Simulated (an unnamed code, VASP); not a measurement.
# Cross-check of Zr16H3C between VASP and the unnamed code

Wanted: the spread between two codes on one cell, functional and k mesh. The cell is taken from a series of runs on this material, whose earlier steps may have relaxed, scaled, displaced or heated it; both programs get it as it stands.

Calculated with the unnamed code; plane waves, with VASP 6.6.1 beside it; PBE.

### Step 1. The starting structure

The cell holds 20 atoms: 3 H, 1 C and 16 Zr. Its edges and angles: a = 6.460 Å, b = 6.460 Å, c = 25.165 Å, α = 90.0°, β = 90.0°, γ = 60.0°. It derives from Zr. As first built, before any earlier steps moved the atoms or strained the cell (in the runner's words): kind adsorbate; added CH3; site ontop; coverage_ml 0.25; cell 2x2; faces one. Vacuum lies along c.

As a file:

```cif
data_structure
_symmetry_space_group_name_H-M 'P 1'
_symmetry_Int_Tables_number 1
_cell_length_a 6.4600
_cell_length_b 6.4600
_cell_length_c 25.1650
_cell_angle_alpha 90.000
_cell_angle_beta 90.000
_cell_angle_gamma 60.000
_cell_volume 909.48
loop_
_atom_site_label
_atom_site_type_symbol
_atom_site_fract_x
_atom_site_fract_y
_atom_site_fract_z
_atom_site_occupancy
H1 H 0.18082 0.91456 0.72592 1
H2 H 0.89923 0.18503 0.72647 1
H3 H 0.91036 0.90342 0.72650 1
C4 C 0.99603 0.00133 0.71037 1
Zr5 Zr 0.99949 0.00017 0.62129 1
Zr6 Zr 0.49499 0.00973 0.60122 1
Zr7 Zr 0.00993 0.49525 0.60122 1
Zr8 Zr 0.49546 0.49486 0.60122 1
Zr9 Zr 0.83465 0.33068 0.50724 1
Zr10 Zr 0.33331 0.33334 0.50314 1
Zr11 Zr 0.83461 0.83468 0.50724 1
Zr12 Zr 0.33067 0.83463 0.50724 1
Zr13 Zr 0.00000 0.00000 0.40076 1
Zr14 Zr 0.50000 0.00000 0.40076 1
Zr15 Zr 0.00000 0.50000 0.40076 1
Zr16 Zr 0.50000 0.50000 0.40076 1
Zr17 Zr 0.83333 0.33333 0.29803 1
Zr18 Zr 0.33333 0.33333 0.29803 1
Zr19 Zr 0.83333 0.83333 0.29803 1
Zr20 Zr 0.33333 0.83333 0.29803 1
```

### Step 2. VASP: single point, PBE

With cell and atoms fixed, the geometry can't cause a difference; cores, projectors, grids and the points listed under the comparison can.

Lines of VASP's logs that name or quote its potential files are left out.

The input, INCAR:

```
SYSTEM = Zr16H3C
PREC = Accurate
ENCUT = 520
EDIFF = 1E-06
NELM = 120
ISMEAR = -1
SIGMA = 0.05
LREAL = .FALSE.
ALGO = Normal
GGA = PE
NBANDS = 123
LASPH = .TRUE.
LORBIT = 11
LWAVE = .FALSE.
LCHARG = .FALSE.
ISIF = 2
LDIPOL = .TRUE.
IDIPOL = 3
DIPOL = 0.5 0.5 0.505
LVHAR = .TRUE.
GGA_COMPAT = .FALSE.
NELMDL = -8
```

The input, POSCAR:

```
Zr16H3C
1.0
    6.4600000000      0.0000000000      0.0000000000
    3.2300000000      5.5945241084      0.0000000000
    0.0000000000      0.0000000000     25.1650000000
H C Zr
3 1 16
Direct
    0.1808170305      0.9145584597      0.7259166604
    0.8992312994      0.1850258611      0.7264746775
    0.9103552045      0.9034185849      0.7265010142
    0.9960286676      0.0013286369      0.7103735802
    0.9994897456      0.0001707117      0.6212871095
    0.4949941310      0.0097256277      0.6012241976
    0.0099290250      0.4952453701      0.6012208961
    0.4954553699      0.4948622118      0.6012219231
    0.8346511417      0.3306790978      0.5072363965
    0.3333052242      0.3333376986      0.5031393983
    0.8346137483      0.8346758507      0.5072352504
    0.3306737895      0.8346327693      0.5072359608
    0.0000000000      0.0000000000      0.4007550170
    0.5000000000      0.0000000000      0.4007550170
    0.0000000000      0.5000000000      0.4007550170
    0.5000000000      0.5000000000      0.4007550170
    0.8333333330      0.3333333330      0.2980329820
    0.3333333330      0.3333333330      0.2980329820
    0.8333333330      0.8333333330      0.2980329820
    0.3333333330      0.8333333330      0.2980329820
```

The input, KPOINTS:

```
Automatic mesh
0
Gamma
6 6 1
0 0 0
```

The projector-augmented-wave data sets are H, C and Zr_sv (PBE family, release 64).

Launch:

```console
export OMP_NUM_THREADS=3
mpirun -np 1 vasp_std
```

Numbers of over 12 decimals in the logs are rounded to 6 here.

What it wrote:

```text
[banner, memory and clock lines left out]
running    1 mpi-ranks, on    1 nodes
 distrk:  each k-point on    1 cores,    1 groups
 distr:  one band on    1 cores,    1 groups
 Offloading initialized ...    1 GPUs detected
 POSCAR found type information on POSCAR H C Zr
 POSCAR found :  3 types and      20 ions
|                                                                             |
|               ----> ADVICE to this user running VASP <----                  |
|                                                                             |
|     You have a (more or less) 'large supercell' and for larger cells it     |
|     might be more efficient to use real-space projection operators.         |
|     Therefore, try LREAL= Auto in the INCAR file.                           |
|     Mind: For very accurate calculation, you might also keep the            |
|     reciprocal projection scheme (i.e. LREAL=.FALSE.).                      |
|                                                                             |

 LDA part: xc-table for (Slater+PW92), standard interpolation
 POSCAR, INCAR and KPOINTS ok, starting setup
 FFT: planning ... GRIDC
 FFT: planning ... GRID_SOFT
 FFT: planning ... GRID
 WAVECAR not read
 entering main loop
       N       E                     dE             d eps       ncg     rms          rms(c)
DAV:   1     0.215298718103E+04    0.21530E+04   -0.10015E+05  5784   0.144E+03
DAV:   2     0.580808139531E+02   -0.20949E+04   -0.20495E+04  5684   0.441E+02
DAV:   3    -0.130585650193E+03   -0.18867E+03   -0.18366E+03  7768   0.949E+01
DAV:   4    -0.159617573406E+03   -0.29032E+02   -0.28664E+02  8808   0.345E+01
DAV:   5    -0.164572211001E+03   -0.49546E+01   -0.49457E+01  7680   0.100E+01
DAV:   6    -0.164684939365E+03   -0.11273E+00   -0.11240E+00  7672   0.223E+00
DAV:   7    -0.164694094301E+03   -0.91549E-02   -0.91407E-02  7712   0.477E-01
DAV:   8    -0.164694410165E+03   -0.31586E-03   -0.31510E-03  6688   0.764E-02    0.405E+01
DAV:   9    -0.192696555813E+03   -0.28002E+02   -0.17608E+02  6525   0.342E+01    0.281E+01
DAV:  10    -0.302718965524E+03   -0.11002E+03   -0.14327E+03  6944   0.362E+01    0.368E+01
DAV:  11    -0.174373750443E+03    0.12835E+03   -0.38822E+02  7320   0.281E+01    0.262E+01
DAV:  12    -0.151645815810E+03    0.22728E+02   -0.18205E+02  7192   0.166E+01    0.122E+01
DAV:  13    -0.149037721448E+03    0.26081E+01   -0.36368E+01  7312   0.817E+00    0.715E+00
DAV:  14    -0.149319703979E+03   -0.28198E+00   -0.10646E+01  6784   0.581E+00    0.593E+00
[...]
DAV:  31    -0.148940247609E+03   -0.18219E-04   -0.56955E-06  4672   0.596E-03    0.951E-03
DAV:  32    -0.148940274252E+03   -0.26643E-04   -0.74982E-06  4296   0.576E-03    0.584E-03
DAV:  33    -0.148940292879E+03   -0.18627E-04   -0.79647E-07  3496   0.307E-03    0.349E-03
DAV:  34    -0.148940313128E+03   -0.20249E-04   -0.10090E-06  3472   0.268E-03    0.167E-03
DAV:  35    -0.148940326685E+03   -0.13557E-04   -0.64825E-07  3472   0.224E-03    0.277E-03
DAV:  36    -0.148940332940E+03   -0.62546E-05   -0.55769E-07  3264   0.196E-03    0.174E-03
DAV:  37    -0.148940334699E+03   -0.17594E-05   -0.18318E-07  3120   0.926E-04    0.134E-03
DAV:  38    -0.148940335427E+03   -0.72746E-06   -0.10784E-07  3096   0.874E-04
   1 F= -.14894034E+03 E0= -.14882203E+03  d E =-.236610E+00
```

From OUTCAR (step 2):

```text
ion  position               nearest neighbor table
   1  0.181  0.915  0.726-   4 1.11
   2  0.899  0.185  0.726-   4 1.11
   3  0.910  0.903  0.727-   4 1.11
   4  0.996  0.001  0.710-   3 1.11   2 1.11   1 1.11   5 2.24
   5  0.999  0.000  0.621-   4 2.24   8 3.27   6 3.27   7 3.27   6 3.27   7 3.27   8 3.27  11 3.41
                             9 3.41  12 3.42
   6  0.495  0.010  0.601-  12 3.03  11 3.03  10 3.06   7 3.13   8 3.14   5 3.27   5 3.27   8 3.32
                             7 3.33
   7  0.010  0.495  0.601-  11 3.03   9 3.03  10 3.06   6 3.13   8 3.14   5 3.27   5 3.27   8 3.32
                             6 3.33
   8  0.495  0.495  0.601-   9 3.03  12 3.03  10 3.06   7 3.14   6 3.14   5 3.27   5 3.27   6 3.32
                             7 3.32
   9  0.835  0.331  0.507-   8 3.03   7 3.03  11 3.20  12 3.20  10 3.23  10 3.23  12 3.26  11 3.26
                            13 3.26  16 3.27  15 3.27   5 3.41
  10  0.333  0.333  0.503-   7 3.06   6 3.06   8 3.06  15 3.18  14 3.18  16 3.18  12 3.23   9 3.23
                            11 3.23  11 3.23   9 3.23  12 3.23
  11  0.835  0.835  0.507-   7 3.03   6 3.03   9 3.20  12 3.20  10 3.23  10 3.23  12 3.26   9 3.26
                            13 3.26  14 3.27  15 3.27   5 3.41
  12  0.331  0.835  0.507-   6 3.03   8 3.03   9 3.20  11 3.20  10 3.23  10 3.23  11 3.26   9 3.26
                            13 3.26  16 3.27  14 3.27   5 3.42
  13  0.000  0.000  0.401-  17 3.19  20 3.19  19 3.19  15 3.23  15 3.23  16 3.23  16 3.23  14 3.23
                            14 3.23  12 3.26   9 3.26  11 3.26
  14  0.500  0.000  0.401-  10 3.18  18 3.19  19 3.19  20 3.19  16 3.23  15 3.23  16 3.23  15 3.23
                            13 3.23  13 3.23  11 3.27  12 3.27
  15  0.000  0.500  0.401-  10 3.18  19 3.19  18 3.19  17 3.19  13 3.23  13 3.23  14 3.23  14 3.23
                            16 3.23  16 3.23  11 3.27   9 3.27
  16  0.500  0.500  0.401-  10 3.18  20 3.19  17 3.19  18 3.19  14 3.23  13 3.23  14 3.23  13 3.23
                            15 3.23  15 3.23  12 3.27   9 3.27
  17  0.833  0.333  0.298-  13 3.19  16 3.19  15 3.19  19 3.23  19 3.23  20 3.23  20 3.23  18 3.23
                            18 3.23
  18  0.333  0.333  0.298-  14 3.19  15 3.19  16 3.19  20 3.23  19 3.23  20 3.23  19 3.23  17 3.23
                            17 3.23
  19  0.833  0.833  0.298-  15 3.19  14 3.19  13 3.19  17 3.23  17 3.23  18 3.23  18 3.23  20 3.23
                            20 3.23
  20  0.333  0.833  0.298-  16 3.19  13 3.19  14 3.19  18 3.23  17 3.23  18 3.23  17 3.23  19 3.23
                            19 3.23

  LATTYP: Found a hexagonal cell.
 ALAT       =     6.4600000000
 C/A-ratio  =     3.8955108359

 Subroutine GETGRP returns: Found  1 space group operations
 (whereof  1 operations were pure point group operations)

The static configuration has the point symmetry C_1 .

 Found     20 irreducible k-points:

   k-points           NKPTS =     20   k-points in BZ     NKDIM =     20   number of bands    NBANDS=    123

   dimension x,y,z NGX =    48 NGY =   48 NGZ =  192
   dimension x,y,z NGXF=    96 NGYF=   96 NGZF=  384

   ENCUT  =  520.0 eV  38.22 Ry    6.18 a.u.  12.01 12.01 46.79*2*pi/ulx,y,z

   NELECT =     199.0000    total number of electrons

 k-points in reciprocal lattice and weights: Automatic mesh
   0.00000000  0.00000000  0.00000000       0.028
   0.16666667  0.00000000  0.00000000       0.056
   0.16666667  0.16666667  0.00000000       0.056
   0.00000000  0.16666667  0.00000000       0.056
   0.33333333  0.00000000  0.00000000       0.056
   0.33333333  0.33333333  0.00000000       0.056
   0.00000000  0.33333333  0.00000000       0.056
   0.50000000  0.00000000  0.00000000       0.028
   0.50000000  0.50000000  0.00000000       0.028
[...]
0.50000000 -0.33333333  0.00000000       0.056
  -0.33333333  0.33333333  0.00000000       0.056

 dipolmoment           0.000000      0.000000      0.020525 electrons x Angstroem

 average (electrostatic) potential at core
       1 -36.0455       2 -36.0373       3 -36.0367       4 -52.0349       5 -82.3954
       6 -82.3413       7 -82.3415       8 -82.3412       9 -82.0963      10 -81.9996
      11 -82.0962      12 -82.0970      13 -82.1745      14 -82.1491      15 -82.1489
      16 -82.1492      17 -82.5088      18 -82.5298      19 -82.5088      20 -82.5086

 E-fermi :   1.4193

 k-point     1 :       0.0000    0.0000    0.0000
  band No.  band energies     occupation
    ...
     91       0.6375      2.00000
     92       0.6641      2.00000
     93       0.6645      2.00000
     94       1.2740      1.89622
     95       1.4571      0.63948
     96       1.6033      0.04926
     97       1.6040      0.04856
     98       1.6637      0.01496
     99       1.9265      0.00008
    100       2.0956      0.00000
    ...

 k-point     2 :       0.1667    0.0000    0.0000
  band No.  band energies     occupation
    ...
     91       0.6411      2.00000
     92       0.7017      2.00000
     93       0.7053      2.00000
     94       1.2022      1.97433
     95       1.4196      0.99723
     96       1.5305      0.19535
     97       1.5714      0.09120
     98       1.5716      0.09081
     99       1.7613      0.00214
    100       1.8483      0.00038
    ...

 k-point     3 :       0.1667    0.1667    0.0000
  band No.  band energies     occupation
    ...
     91       0.6407      2.00000
     92       0.7023      2.00000
     93       0.7050      2.00000
     94       1.2021      1.97437
     95       1.4194      0.99891
     96       1.5287      0.20167
     97       1.5715      0.09090
     98       1.5733      0.08796
     99       1.7613      0.00214
    100       1.8482      0.00038
    ...

  Total       -7.3323995     -7.3301826     -5.6099983      0.0038248      0.0033448     -0.0069982
  in kB      -12.9170725    -12.9131671     -9.8828160      0.0067380      0.0058923     -0.0123283
  external PRESSURE =     -11.9043518 kB  Pullay stress =       0.0000000 kB

  energy-cutoff  :      520.00
  volume of cell :      909.48
      direct lattice vectors                 reciprocal lattice vectors
     6.460000000  0.000000000  0.000000000     0.154798762 -0.089373107  0.000000000
     3.230000000  5.594524108  0.000000000     0.000000000  0.178746213  0.000000000
     0.000000000  0.000000000 25.165000000     0.000000000  0.000000000  0.039737731

 POSITION                                       TOTAL-FORCE (eV/Angst)
 -----------------------------------------------------------------------------------
      4.12210      5.11652     18.26769        -0.000156     -0.001142     -0.002813
      6.40667      1.03513     18.28174         0.001278     -0.002398     -0.002763
      8.79894      5.05420     18.28240         0.001999      0.001777     -0.002181
      6.43864      0.00743     17.87655        -0.005553      0.002739      0.017081
      6.45726      0.00096     15.63469         0.001276     -0.000366     -0.005032
      3.22908      0.05441     15.12981         0.004404     -0.001991      0.002139
      1.66378      2.77066     15.12972        -0.003551     -0.002355      0.001988
      4.79905      2.76852     15.12975        -0.000260      0.004035      0.002532
      6.45994      1.84999     12.76460         0.002701      0.003811      0.002668
      3.22983      1.86487     12.66150         0.000006     -0.000047      0.000828
      8.08761      4.66961     12.76458        -0.004810      0.000285      0.003238
      4.83202      4.66937     12.76459         0.002055     -0.004006      0.002286
      0.00000      0.00000     10.08500         0.000132     -0.000147     -0.138029
      3.23000      0.00000     10.08500         0.000496     -0.072089     -0.670616
      1.61500      2.79726     10.08500        -0.062096      0.035792     -0.671159
      4.84500      2.79726     10.08500         0.062623      0.035932     -0.670485
      6.46000      1.86484      7.50000         0.000150      0.002592      0.543739
      3.23000      1.86484      7.50000        -0.000160      0.000091      0.499177
      8.07500      4.66210      7.50000        -0.002287     -0.001351      0.543704
      4.84500      4.66210      7.50000         0.001754     -0.001162      0.543697
 -----------------------------------------------------------------------------------
    total drift:                                0.000131     -0.000066      0.000097

  FREE ENERGIE OF THE ION-ELECTRON SYSTEM (eV)
  ---------------------------------------------------
  free  energy   TOTEN  =      -148.9403354268 eV

  energy  without entropy=     -148.7037249599  energy(sigma->0) =     -148.82203019

 vacuum level on the upper side and lower side of the slab         5.722         5.620

 total charge
# of ion       s       p       d       tot
------------------------------------------
    1        0.620   0.044   0.000   0.664
    2        0.621   0.044   0.000   0.665
    3        0.621   0.044   0.000   0.665
    4        0.843   1.735   0.000   2.578
    5        2.237   5.949   1.586   9.772
    6        2.244   5.932   1.659   9.834
    7        2.244   5.932   1.659   9.834
    8        2.244   5.932   1.659   9.834
    9        2.231   5.958   1.629   9.818
   10        2.241   5.967   1.644   9.851
   11        2.231   5.958   1.629   9.818
   12        2.230   5.958   1.629   9.817
   13        2.228   5.958   1.603   9.790
   14        2.229   5.960   1.610   9.799
   15        2.229   5.960   1.610   9.799
   16        2.229   5.960   1.610   9.799
   17        2.237   5.930   1.607   9.774
   18        2.237   5.930   1.605   9.772
   19        2.237   5.930   1.607   9.774
   20        2.237   5.930   1.607   9.774
--------------------------------------------------
tot         38.471  97.012  25.948 161.431

[... 3 further parts left out ...]
```

This run has no spin polarisation. Its electron count is odd, so without a moment it is a metal by construction.

(Continued in part 2 of 2.)

[Lines on the potential files, build, host, timing and source positions are cut from VASP's logs without a mark.]

[Logs are printed without paths, hosts, clocks, repeated set-up lines and the standing remarks that a program may print on its own settings, such as how far it seeks lower states.]

[Hosts, paths, dates, database ids (printed as entryN), source tags and the programs' standing remarks are cut or masked in the printed files.]

[VASP runs that did not converge can be left out without a line of their own.]
